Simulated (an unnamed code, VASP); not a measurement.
# Mo (114): VASP beside the unnamed code, part 2 of 2

Wanted: the spread between two codes on one cell, functional and k mesh. The cell is taken from a series of runs on this material, whose earlier steps may have relaxed, scaled, displaced or heated it; both programs get it as it stands.

VASP 6.6.1 and the unnamed code.

So far: The structure; VASP: single point, PBE.

## (3) the unnamed code: single point, PBE

Level of this step: the unnamed code beside VASP: Kohn-Sham DFT, plane waves, PBE (unnamed code).

The unnamed code runs on its default PAW (the set named soft_2) files.

The same cell, functional, mesh and smearing now go to the unnamed code, which takes its cutoff from its data sets.

Input file input.yaml:

```yaml
crystal:
  lattice:
    - [4.4547727215, 0.0, 0.0]
    - [-2.2273863607, 4.725, 0.0]
    - [0.0, 0.0, 27.1369318037]
  atoms:
    - { symbol: Mo, position: [0.7777777778, 0.5555555556, 0.2948011978] }
    - { symbol: Mo, position: [0.0555555556, 0.1111111111, 0.3221610381] }
    - { symbol: Mo, position: [0.3333333333, 0.6666666667, 0.3495208784] }
    - { symbol: Mo, position: [0.6111111111, 0.2222222222, 0.3768807187] }
    - { symbol: Mo, position: [0.8888888889, 0.7777777778, 0.404240559] }
    - { symbol: Mo, position: [0.1666666667, 0.3333333333, 0.4316003993] }
    - { symbol: Mo, position: [0.4444444444, 0.8888888889, 0.4589602396] }
    - { symbol: Mo, position: [0.7222222222, 0.4444444444, 0.4863200799] }
    - { symbol: Mo, position: [0.0, 0.0, 0.5136799201] }
    - { symbol: Mo, position: [0.2777777778, 0.5555555556, 0.5410397604] }
    - { symbol: Mo, position: [0.5555555556, 0.1111111111, 0.5683996007] }
    - { symbol: Mo, position: [0.8333333333, 0.6666666667, 0.595759441] }
    - { symbol: Mo, position: [0.1111111111, 0.2222222222, 0.6231192813] }
    - { symbol: Mo, position: [0.3888888889, 0.7777777778, 0.6504791216] }
    - { symbol: Mo, position: [0.6666666667, 0.3333333333, 0.6778389619] }
    - { symbol: Mo, position: [0.9444444444, 0.8888888889, 0.7051988022] }
hamiltonian:
  xc: pbe
kpoints:
  mp_grid: { grid: [10, 10, 1] }
scf:
  occupations: { method: methfessel_paxton, width: 0.1 }
  convergence: { dr2_threshold: 1.0e-09 }
efield:
  axis: 3
  dipole_correction: true
output:
  write_potential: true
  write_density: true
  volumetric_format: npy
```

Started as:

```
$ dft run input.yaml --threads 4 --pin off --max-ram 8192MiB --backend cpu --events-out ev --progress --plain --runs-dir out
```

Numbers of over 12 decimals in the logs are rounded to 6 here.

Log:

```text
Engine: dft, aarch64-unknown-linux-gnu
Pseudopotentials: kind: paw
Pseudopotential: Mo, paw, valence charge 14, recommended cutoff 420 eV (normal), Mo.paw
Functional definition: PBE
  parameter kappa = 0.804
  parameter beta = 0.066725
  exchange = pbe_x(kappa = kappa, mu = beta*pi^2/3)
  correlation = pbe_c(beta = beta)
Crystal: 16 atoms, lattice volume = 571.200 Å³
Basis set: ecut = 420 eV, 11211 PW (Γ)
Bands: 135, of which v1, the nominal top of the filled ones, is band 112 counted from 1 (111 counted from 0)
Symmetry: 2 space group operations
k-points: 31 of 100 (time reversal used)
Non-local potential: Mo, projectors of the file, l = 0: 3, l = 1: 2, l = 2: 2, l = 3: 1
PAW form: soft (Blöchl's): semilocal exchange-correlation on the pseudo side does not see the compensation charge
PAW one-centre angular grid: Mo, 590 points (default); XC on 64 Gauss nodes
Initial density: superposition of atomic densities (neutral atoms: chi_scale 0, normalization atom), corrected by the library's trained network
Initial wavefunctions: pseudopotential atomic-orbital guess
Functional: x = pbe(κ = 0.804, μ = 0.219515), c = pbe(β = 0.066725)
SCF iter   1: F=—  HF=-79287.478026 eV  |F-HF|=—  |Δ(HF+E_count)|=         —  Δρ=7.22e-3  dr2=3.52e0  ethr=1.77e-3  p=-0.000 e·Å  D=-4.91e-12 V/Å  ΔV_dip=0.00 eV  dr2_dipole=1.74e-8  V_vac-E_F(+/−)=3.59/3.59 eV  ⟨swp⟩=9.4  Hψ=19885  notcnv=0
efield: sawtooth ramp at fractional position 0.9500 (placed from the atoms, in the widest stretch of the axis that holds none; the zero of the levels goes with the place), width 0.1000; the density the first Hamiltonian is built on has a dipole p = -0.000 e·Å; the dipole correction subtracts the counter field D = -4.91e-12 V/Å, which shifts the + side's vacuum level by +0.00 eV against the − side's; the planar-averaged density in the ramp window peaks in size at 2.3e-5 e/Å³
preconditioner: auto → LDOS  [metal: Δε(μ)=0.015 eV  Ē_g=3.747 eV  σ=0.100 eV  W_gap=0.13  n_scr=114 (ndim 8)  ℏωp=15.2 eV  f_vac=0.487  D(μ)=15.44/eV (n_scr^D=100)  β→1.0]
SCF iter   2: F=—  HF=-79287.411480 eV  |F-HF|=—  |Δ(HF+E_count)|=   6.65e-2  S|Δr|=    0.00e0  Δρ=2.61e-3  dr2=6.60e-2  ethr=1.57e-3  p=0.000 e·Å  D=3.85e-6 V/Å  ΔV_dip=-0.00 eV  dr2_dipole=2.44e-7  V_vac-E_F(+/−)=3.68/3.68 eV  ⟨swp⟩=1.0  Hψ=4836  notcnv=0  defer=1
SCF iter   3: F=—  HF=-79287.407818 eV  |F-HF|=—  |Δ(HF+E_count)|=   3.66e-3  S|Δr|=    0.00e0  Δρ=1.07e-3  dr2=2.31e-2  ethr=2.95e-5  p=0.000 e·Å  D=5.62e-7 V/Å  ΔV_dip=-0.00 eV  dr2_dipole=8.20e-8  V_vac-E_F(+/−)=3.71/3.71 eV  ⟨swp⟩=2.7  Hψ=6253  notcnv=0  defer=29
SCF iter   4: F=—  HF=-79287.406399 eV  |F-HF|=—  |Δ(HF+E_count)|=   1.42e-3  S|Δr|=    0.00e0  Δρ=1.82e-4  dr2=7.48e-4  ethr=1.03e-5  p=0.000 e·Å  D=7.00e-7 V/Å  ΔV_dip=-0.00 eV  dr2_dipole=9.07e-9  V_vac-E_F(+/−)=3.72/3.72 eV  ⟨swp⟩=2.0  Hψ=4842  notcnv=0  defer=29
SCF iter   5: F=—  HF=-79287.406367 eV  |F-HF|=—  |Δ(HF+E_count)|=   3.21e-5  S|Δr|=    0.00e0  Δρ=6.61e-5  dr2=1.34e-4  ethr=3.34e-7  p=0.000 e·Å  D=6.84e-7 V/Å  ΔV_dip=-0.00 eV  dr2_dipole=7.83e-10  V_vac-E_F(+/−)=3.73/3.73 eV  ⟨swp⟩=2.3  Hψ=5535  notcnv=0  defer=29
SCF iter   6: F=—  HF=-79287.406363 eV  |F-HF|=—  |Δ(HF+E_count)|=   4.61e-6  S|Δr|=    0.00e0  Δρ=3.14e-5  dr2=1.81e-5  ethr=5.99e-8  p=0.000 e·Å  D=3.82e-7 V/Å  ΔV_dip=-0.00 eV  dr2_dipole=4.30e-10  V_vac-E_F(+/−)=3.74/3.74 eV  ⟨swp⟩=2.0  Hψ=5314  notcnv=0  defer=29
SCF iter   7: F=—  HF=-79287.407599 eV  |F-HF|=—  |Δ(HF+E_count)|=   1.24e-3  S|Δr|=    0.00e0  Δρ=1.52e-5  dr2=3.22e-6  ethr=8.06e-9  p=0.000 e·Å  D=1.31e-7 V/Å  ΔV_dip=-0.00 eV  dr2_dipole=6.00e-11  V_vac-E_F(+/−)=3.74/3.74 eV  ⟨swp⟩=3.5  Hψ=8360  notcnv=0  defer=8
SCF iter   8: F=—  HF=-79287.407600 eV  |F-HF|=—  |Δ(HF+E_count)|=   2.96e-7  S|Δr|=    0.00e0  Δρ=4.59e-6  dr2=2.83e-7  ethr=1.44e-9  p=-0.000 e·Å  D=-4.79e-8 V/Å  ΔV_dip=0.00 eV  dr2_dipole=1.44e-11  V_vac-E_F(+/−)=3.75/3.75 eV  ⟨swp⟩=2.2  Hψ=6166  notcnv=0  defer=8
SCF iter   9: F=—  HF=-79287.407600 eV  |F-HF|=—  |Δ(HF+E_count)|=   1.34e-7  S|Δr|=    0.00e0  Δρ=1.61e-6  dr2=3.15e-8  ethr=1.26e-10  p=-0.000 e·Å  D=-1.06e-7 V/Å  ΔV_dip=0.00 eV  dr2_dipole=1.56e-18  V_vac-E_F(+/−)=3.75/3.75 eV  ⟨swp⟩=2.7  Hψ=7385  notcnv=0  defer=8
SCF iter  10: F=—  HF=-79287.407600 eV  |F-HF|=—  |Δ(HF+E_count)|=   2.14e-8  S|Δr|=    0.00e0  Δρ=5.11e-7  dr2=2.27e-9  ethr=1.41e-11  p=-0.000 e·Å  D=-1.49e-7 V/Å  ΔV_dip=0.00 eV  dr2_dipole=3.88e-13  V_vac-E_F(+/−)=3.75/3.75 eV  ⟨swp⟩=2.6  Hψ=6759  notcnv=0  defer=8
SCF iter  11: F=-79287.407600 eV  HF=-79287.407600 eV  |F-HF|=5.53e-10  |Δ(HF+E_count)|=   3.99e-9  S|Δr|=    0.00e0  Δρ=1.59e-7  dr2=2.86e-10  ethr=1.00e-12  p=-0.000 e·Å  D=-1.53e-7 V/Å  ΔV_dip=0.00 eV  dr2_dipole=6.48e-14  V_vac-E_F(+/−)=3.75/3.75 eV  ⟨swp⟩=13.8  Hψ=14254  notcnv=0
SCF 1 converged in 11 iterations: F = -79287.407600 eV  dr2 = 2.86e-10
  greatest PAW one-centre occupation: 0.998 electrons in one spin orbital (limit 2), on the Mo atom at site 0 (counted from 0), in its partial waves of l = 0
WARN: The output density's exchange-correlation potential varies sharply where the density is thin. Do not read a vacuum level from v_tot or v_xc, or from such a field of the output density. On a cell that repeats whose density bears no net charge and no dipole along the vacuum's axis use v_es (v_loc + v_h of the components); under efield.dipole_correction with no amplitude use v_es + v_field, which holds any externa [...]
SCF converged after 11 iterations
Stability not checked: this state was not tested for a lower state beside it, because cold or Methfessel-Paxton smearing, or corrected tetrahedra, fill the levels in a way that the test cannot read (fill_not_monotonic; see scf.lower_state_search)
Free energy (F): -79287.407600 eV
Harris-Foulkes:  -79287.407600 eV  (|F-HF|=5.53e-10)
Internal energy: -79287.406978 eV  (E = F + TS)
E sigma→0 (E₀):  -79287.407444 eV
Entropy (-TS):   -0.000622 eV (-0.039 meV/atom)
Fermi energy:    7.167736 eV
Dipole field:    D = 0.000000 V/Å  (p = 0.000000 e·Å, saw-weighted, corrected)
Work function:   Φ+ = 3.7457 eV   Φ− = 3.7457 eV
Levels:          The Fermi level and band energies are counted from a zero that moves with the ramp; work functions are not
--- Per-component energies (eV) ---
  E_band       = -3964.147207
  E_kinetic    = 7032.066560
  E_local      = -319757.911155  (includes V_loc(G=0)·N_el)
  E_nonlocal   = 2290.429956
  E_hartree    = 156210.216152
  E_xc         = -2921.996038
  E_vxc        = -3645.244364  (∫ρ·V_xc dr)
  E_paw        = -51220.713554  (= ΣΔE_a)
  E_vpaw       = -2303.924036  (= ΣTr[D̂ρ^β])
  E_aug_tail   = 0.000676  (compensation charges beyond the density's cutoff)
  E_efield     = 0.000000  (sawtooth field / dipole correction)
  E_vefield    = 0.000000  (∫n·V_field dr)
  E_ewald      = 129080.500424
  E_smearing   = -0.000622  (= −TS)
  E_closure    = -0.000000  (closes the sum)
  Σ components = -79287.407600   (vs F -79287.407600, Δ=0.00e0)
--- Band table (eV; the first three rows and the last of 31) ---
  k-point 0: bands = [... 108 lower, 6.2325, 6.2657, 6.4219, 6.6515, 6.8744, 7.1923, 7.2051, 7.2902, ... 19 higher]
  k-point 1: bands = [... 108 lower, 6.3114, 6.3983, 6.6585, 6.7506, 6.9960, 7.1937, 7.2177, 7.4048, ... 19 higher]
  k-point 2: bands = [... 108 lower, 6.5372, 6.7815, 6.8630, 6.9881, 7.0566, 7.2637, 7.4909, 7.5703, ... 19 higher]
  k-point 30: bands = [... 108 lower, 6.6470, 6.7445, 6.7979, 7.0343, 7.1997, 7.2921, 7.3476, 7.5638, ... 19 higher]
```

Run time: 2.3 min. Hardware: 4 threads of Arm Neoverse V1, shared host; peak memory 3.3 GiB.

## (4) Differences

Known differences besides the potentials themselves: the cutoff is 420 eV in the unnamed code and 400 eV in VASP. Total energies have different zeros and are not compared.

The two programs side by side:

| quantity | unnamed code | VASP | difference |
| --- | --- | --- | --- |
| work function, lower of the two faces (eV) | 3.75 | 3.75 | 0.00 |
| work function, higher of the two faces (eV) | 3.75 | 3.75 | 0.00 |

Where the cell holds vacuum, a pressure given here is an average over it and none of the material.

## (5) VASP: single point, LDA

With cell and atoms fixed, the geometry can't cause a difference; cores, projectors, grids and the points listed under the comparison can.

Input file INCAR:

```
SYSTEM = Mo
PREC = Accurate
ENCUT = 400
EDIFF = 1E-06
NELM = 120
ISMEAR = 1
SIGMA = 0.1
LREAL = .FALSE.
ALGO = Normal
GGA = PW92
NBANDS = 138
LASPH = .TRUE.
LORBIT = 11
LWAVE = .FALSE.
LCHARG = .FALSE.
ISIF = 2
LDIPOL = .TRUE.
IDIPOL = 3
DIPOL = 0.5 0.5 0.5
LVHAR = .TRUE.
GGA_COMPAT = .FALSE.
NELMDL = -8
KPAR = 4
```

Input file POSCAR:

```
Mo
1.0
    4.4547727215      0.0000000000      0.0000000000
   -2.2273863607      4.7250000000      0.0000000000
    0.0000000000      0.0000000000     27.1369318037
Mo
16
Direct
    0.7777777778      0.5555555555      0.2948011978
    0.0555555555      0.1111111111      0.3221610381
    0.3333333333      0.6666666666      0.3495208784
    0.6111111111      0.2222222222      0.3768807187
    0.8888888889      0.7777777777      0.4042405590
    0.1666666666      0.3333333333      0.4316003993
    0.4444444444      0.8888888888      0.4589602396
    0.7222222222      0.4444444444      0.4863200799
    1.0000000000      1.0000000000      0.5136799201
    0.2777777778      0.5555555555      0.5410397604
    0.5555555556      0.1111111111      0.5683996007
    0.8333333333      0.6666666666      0.5957594410
    0.1111111111      0.2222222222      0.6231192813
    0.3888888889      0.7777777777      0.6504791216
    0.6666666666      0.3333333333      0.6778389619
    0.9444444444      0.8888888888      0.7051988022
```

Input file KPOINTS:

```
Automatic mesh
0
Gamma
10 10 1
0 0 0
```

PAW data sets: Mo_sv (LDA family, release 64).

Started as:

```
$ mpirun -np 4 vasp_std
```

Log:

```text
[banner, memory and clock lines left out]
running    4 mpi-ranks, on    1 nodes
[...]
|                                                                             |
|               ----> ADVICE to this user running VASP <----                  |
|                                                                             |
|     You enforced a specific xc type in the INCAR file but a different       |
|     [... a line on the potential file left out ...]
|     I HOPE YOU KNOW WHAT YOU ARE DOING!                                     |
|                                                                             |

 LDA part: xc-table for (Slater(with rela. corr.)+PW92), standard interpolation
 POSCAR, INCAR and KPOINTS ok, starting setup
[...]
entering main loop
       N       E                     dE             d eps       ncg     rms          rms(c)
DAV:   1     0.240870583631E+04    0.24087E+04   -0.12802E+05 10612   0.126E+03
DAV:   2    -0.100513053543E+03   -0.25092E+04   -0.24338E+04  9212   0.456E+02
DAV:   3    -0.196182248358E+03   -0.95669E+02   -0.91667E+02 11838   0.776E+01
DAV:   4    -0.199348684249E+03   -0.31664E+01   -0.30876E+01 10872   0.105E+01
[...]
DAV:  33    -0.183244722775E+03   -0.56727E-05   -0.33534E-07  6088   0.930E-04    0.423E-04
DAV:  34    -0.183244724880E+03   -0.21054E-05   -0.13105E-07  5752   0.506E-04    0.201E-04
DAV:  35    -0.183244725338E+03   -0.45772E-06   -0.37449E-08  5104   0.258E-04
   1 F= -.18324473E+03 E0= -.18324469E+03  d E =-.106339E-03
```

OUTCAR, selected parts (step 5):

```text
  Total      -29.9702242    -32.1003043    -26.0167661     -0.0000000     -0.3597910     -0.0000000
  in kB      -84.0644674    -90.0391993    -72.9752828     -0.0000000     -1.0091896     -0.0000000
  external PRESSURE =     -82.3596498 kB  Pullay stress =       0.0000000 kB

 POSITION                                       TOTAL-FORCE (eV/Angst)
 -----------------------------------------------------------------------------------
      2.22739      2.62500      8.00000         0.000000      0.457021      3.039675
     -0.00000      0.52500      8.74246        -0.000000     -0.450551      0.989263
      0.00000      3.15000      9.48492        -0.000000     -0.228310     -0.907029
      2.22739      1.05000     10.22739        -0.000000     -0.009961     -1.378208
      2.22739      3.67500     10.96985         0.000000      0.308232     -0.380909
     -0.00000      1.57500     11.71231         0.000000      0.030454     -0.064959
      0.00000      4.20000     12.45477        -0.000000     -0.063577      0.153699
      2.22739      2.10000     13.19723        -0.000000     -0.034539     -0.158328
      0.00000      0.00000     13.93970         0.000000      0.034539      0.158328
      0.00000      2.62500     14.68216         0.000000      0.063577     -0.153699
      2.22739      0.52500     15.42462        -0.000000     -0.030454      0.064959
      2.22739      3.15000     16.16708        -0.000000     -0.308232      0.380909
      0.00000      1.05000     16.90955         0.000000      0.009961      1.378208
      0.00000      3.67500     17.65201         0.000000      0.228310      0.907029
      2.22739      1.57500     18.39447         0.000000      0.450551     -0.989263
      2.22739      4.20000     19.13693        -0.000000     -0.457021     -3.039675
 -----------------------------------------------------------------------------------
    total drift:                               -0.000007     -0.000021      0.000053

  FREE ENERGIE OF THE ION-ELECTRON SYSTEM (eV)
  ---------------------------------------------------
  free  energy   TOTEN  =      -183.2447253381 eV

  energy  without entropy=     -183.2446189988  energy(sigma->0) =     -183.24468989

[... 2 parts as in an earlier step ...]

[... 1 further part left out ...]
[key lines of the parts left out:]
E-fermi :   3.2124
```

## (6) the unnamed code: single point, LDA

The same cell, functional (in two slightly different forms), mesh and smearing now go to the unnamed code, which takes its cutoff from its data sets.

The cell is taken from a series of runs on this material, whose earlier steps may have relaxed, scaled, displaced or heated it; both programs get it as it stands.

Edit input.yaml of step 3 so:

```diff
@@ -23,3 +23,3 @@
 hamiltonian:
-  xc: pbe
+  xc: lda
 kpoints:
```

Started as:

```
$ dft run input.yaml --threads 4 --pin off --max-ram 8192MiB --backend cpu --events-out ev --progress --plain --runs-dir out
```

Log:

```text
[...]
Crystal: 16 atoms, lattice volume = 571.200 Å³
Basis set: ecut = 420 eV, 11211 PW (Γ)
Bands: 135, of which v1, the nominal top of the filled ones, is band 112 counted from 1 (111 counted from 0)
Symmetry: 2 space group operations
k-points: 31 of 100 (time reversal used)
[...]
k-point 0: bands = [... 108 lower, 5.9314, 5.9657, 6.1335, 6.3565, 6.5733, 6.8800, 6.9022, 6.9876, ... 19 higher]
  k-point 1: bands = [... 108 lower, 6.0119, 6.1085, 6.3642, 6.4562, 6.6903, 6.8968, 6.9259, 7.0974, ... 19 higher]
  k-point 2: bands = [... 108 lower, 6.2487, 6.4848, 6.5755, 6.6990, 6.7522, 6.9631, 7.1930, 7.2632, ... 19 higher]
  k-point 30: bands = [... 108 lower, 6.3610, 6.4554, 6.5079, 6.7451, 6.9086, 6.9969, 7.0498, 7.2652, ... 19 higher]
[key lines of the parts left out:]
SCF converged after 11 iterations
Free energy (F): -77474.840339 eV
Fermi energy:    6.870158 eV
Dipole field:    D = 0.000000 V/Å  (p = 0.000000 e·Å, saw-weighted, corrected)
Work function:   Φ+ = 4.0525 eV   Φ− = 4.0525 eV
```

Wall time 2.3 min (4 threads of Arm Neoverse V1, shared host); peak memory 3.3 GiB.

## (7) Comparison

What differs besides the data sets and the points named for the pairs above, as far as they apply: VASP's log shows a relativistic correction to its local exchange, the unnamed code's none. Total energies have different zeros and are not compared.

Compared:

| quantity | unnamed code | VASP | difference |
| --- | --- | --- | --- |
| work function, lower of the two faces (eV) | 4.05 | 4.05 | 0.00 |
| work function, higher of the two faces (eV) | 4.05 | 4.05 | 0.00 |

Where the cell holds vacuum, a pressure given here is an average over it and none of the material.

## (8) Outcome

```yaml
difference_in_work_function_lower_of_the_two_faces_single_point_pbe: -1.0e-4 eV
difference_in_work_function_higher_of_the_two_faces_single_point_lda: 0.0049 eV
```

In words: The difference in work function, lower of the two faces is -1.0e-4 eV (single point, PBE). How closely two codes agree says nothing of how well the functional describes the real material.

[Lines on the potential files, build, host, timing and source positions are cut from VASP's logs without a mark.]

[Logs are printed without paths, hosts, clocks, repeated set-up lines and the standing remarks that a program may print on its own settings, such as how far it seeks lower states.]

[Hosts, paths, dates, database ids (printed as entryN), source tags and the programs' standing remarks are cut or masked in the printed files.]

[VASP runs that did not converge can be left out without a line of their own.]
